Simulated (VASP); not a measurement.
All values below come from PBE GGA, VASP's PBE PAW potentials (set 64) (plane waves; VASP).

VASP input:

POSCAR:
```
NbN
1
    0.0000000000     2.2389000000     2.2389000000
    2.2389000000     0.0000000000     2.2389000000
    2.2389000000     2.2389000000     0.0000000000
Nb N
1 1
Direct
  0.0000000000   0.0000000000   0.0000000000
  0.5000000000   0.5000000000   0.5000000000
```

**INCAR**
```
SYSTEM  =  NbN
PREC  =  Accurate; ENCUT  =  520; LREAL  =  .FALSE.
LASPH  =  .TRUE.; KSPACING  =  0.35; KGAMMA  =  .FALSE.
EDIFF  =  1E-6; NELM  =  100; ALGO  =  Normal
LMAXMIX  =  4
ISMEAR  =  1; SIGMA  =  0.1
GGA  =  PE
ISIF  =  2
LWAVE  =  .FALSE.; LCHARG  =  .FALSE.
```

POTCAR, in this order: Nb_sv N (PBE.64 set). Program: vasp_std.

Gaps are read on the run's mesh, which can miss a band edge.

**Question.** Estimate the energy per atom (σ→0), pressure, band gap (on the k-mesh).

**Answer.** 
```yaml
energy per atom (σ→0): -10.257 eV/atom
band gap (on the k-mesh): none (metal, semimetal or under 0.01 eV)
pressure: -11.42 GPa
```

**OSZICAR**
```
...
DAV:   7    -0.205337961177E+02    0.17954E+00   -0.99819E-01   737   0.107E+01    0.253E+00
DAV:   8    -0.205186631728E+02    0.15133E-01   -0.21224E-01   718   0.489E+00    0.768E-01
DAV:   9    -0.205152075986E+02    0.34556E-02   -0.38014E-02   724   0.199E+00    0.465E-01
DAV:  10    -0.205152043223E+02    0.32763E-05   -0.21330E-03   721   0.601E-01    0.157E-01
DAV:  11    -0.205150656681E+02    0.13865E-03   -0.90656E-04   673   0.286E-01    0.358E-02
DAV:  12    -0.205150657215E+02   -0.53341E-07   -0.54895E-05   697   0.873E-02    0.633E-03
DAV:  13    -0.205150653532E+02    0.36832E-06   -0.33260E-06   648   0.250E-02
   1 F= -.20515065E+02 E0= -.20514489E+02  d E =-.172960E-02
```

The compound is NbN in the rock salt structure, the cubic δ form, which competes with hexagonal ones. The cell was not relaxed at this level. The run is one of a series of settings (KGAMMA = .FALSE., KSPACING = 0.35, KPOINTS file removed against the base run), some of them coarse on purpose. VASP warned that the highest band is occupied, so more bands are needed.
